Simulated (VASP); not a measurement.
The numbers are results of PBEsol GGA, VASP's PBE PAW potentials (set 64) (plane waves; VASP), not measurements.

VASP ran on this input.

**INCAR**
```
! general
SYSTEM = K2S
PREC   = Accurate
ENCUT  = 400   ! plane-wave cut-off (eV)
LREAL  = .FALSE.   ! projection in real space or not
LASPH  = .TRUE.   ! aspherical one-centre terms
ICHARG = 11   ! fixed density

! electronic loop
EDIFF  = 1E-7
NELM   = 100   ! most electronic steps
ALGO   = Normal   ! blocked Davidson

! smearing
ISMEAR = 0
SIGMA  = 0.05   ! width (eV)

! functional
GGA    = PS   ! PBEsol

! output
LWAVE  = .FALSE.
LCHARG = .FALSE.
LORBIT = 11   ! lm-projected
```

**POSCAR**
```
K2S
1
    0.0000000000     3.6674286020     3.6674286020
    3.6674286020     0.0000000000     3.6674286020
    3.6674286020     3.6674286020     0.0000000000
K S
2 1
Direct
  0.2500000000   0.2500000000   0.2500000000
  0.7500000000   0.7500000000   0.7500000000
  0.0000000000   0.0000000000   0.0000000000
```

KPOINTS:
```
k-points along high-symmetry lines
15
Line-mode
Reciprocal
  0.000000   0.000000   0.000000 ! GAMMA
  0.500000   0.000000   0.500000 ! X

  0.500000   0.000000   0.500000 ! X
  0.625000   0.250000   0.625000 ! U

  0.375000   0.375000   0.750000 ! K
  0.000000   0.000000   0.000000 ! GAMMA

  0.000000   0.000000   0.000000 ! GAMMA
  0.500000   0.500000   0.500000 ! L

  0.500000   0.500000   0.500000 ! L
  0.500000   0.250000   0.750000 ! W

  0.500000   0.250000   0.750000 ! W
  0.500000   0.000000   0.500000 ! X
```

POTCAR, in this order: K_sv S (PBE.64 set). Program: vasp_std. Read from the step before: CHGCAR.

Output of the run:

OSZICAR:
```
       N       E                     dE             d eps       ncg     rms          rms(c)
DAV:   1     0.128215718859E+03    0.12822E+03   -0.99929E+03  2888   0.106E+03
DAV:   2     0.177422562943E+01   -0.12644E+03   -0.12514E+03  3040   0.305E+02
DAV:   3    -0.948947367387E+01   -0.11264E+02   -0.11195E+02  5440   0.689E+01
DAV:   4    -0.979519579019E+01   -0.30572E+00   -0.30567E+00  4032   0.103E+01
DAV:   5    -0.980624566872E+01   -0.11050E-01   -0.11050E-01  4824   0.132E+00
DAV:   6    -0.980633688954E+01   -0.91221E-04   -0.91220E-04  4104   0.148E-01
DAV:   7    -0.980633959938E+01   -0.27098E-05   -0.27099E-05  5024   0.178E-02
DAV:   8    -0.980633964437E+01   -0.44990E-07   -0.44987E-07  4184   0.273E-03
   1 F= -.98063396E+01 E0= -.98063396E+01  d E =-.483272E-16
```

**OUTCAR**
```
 val. band max:       -0.3525128765   @ k =   0.5000   0.0000   0.5000

 cond. band min:       1.9945115132   @ k =   0.0000   0.0000   0.0000



 k-point     1 :       0.0000    0.0000    0.0000
  band No.  band energies     occupation
      1     -29.3312      2.00000
      2     -29.2363      2.00000
      3     -13.0033      2.00000
      4     -13.0033      2.00000
      5     -13.0033      2.00000
      6     -12.7396      2.00000
      7     -12.7396      2.00000
      8     -12.7396      2.00000
      9      -9.9683      2.00000
     10      -0.5801      2.00000
     11      -0.5801      2.00000
     12      -0.5801      2.00000
     13       1.9945      0.00000
     14       5.0626      0.00000
     15       5.0626      0.00000
     16       7.1955      0.00000

 k-point     2 :       0.0357    0.0000    0.0357
  band No.  band energies     occupation
      1     -29.3308      2.00000
      2     -29.2367      2.00000
      3     -13.0042      2.00000
      4     -13.0042      2.00000
      5     -12.9992      2.00000
      6     -12.7467      2.00000
      7     -12.7390      2.00000
      8     -12.7390      2.00000
      9      -9.9639      2.00000
     10      -0.5964      2.00000
     11      -0.5771      2.00000
     12      -0.5771      2.00000
     13       2.0346      0.00000
     14       5.0569      0.00000
     15       5.0730      0.00000
     16       7.1895      0.00000

 k-point     3 :       0.0714    0.0000    0.0714
  band No.  band energies     occupation
      1     -29.3295      2.00000
      2     -29.2378      2.00000
      3     -13.0069      2.00000
      4     -13.0069      2.00000
      5     -12.9871      2.00000
      6     -12.7675      2.00000
      7     -12.7375      2.00000
      8     -12.7375      2.00000
      9      -9.9513      2.00000
     10      -0.6416      2.00000
     11      -0.5682      2.00000
     12      -0.5682      2.00000
     13       2.1506      0.00000
     14       5.0359      0.00000
...
```

The density is held fixed in this step, so its total energy and stress have no physical meaning.

The compound is K2S in the antifluorite structure. It was relaxed first.
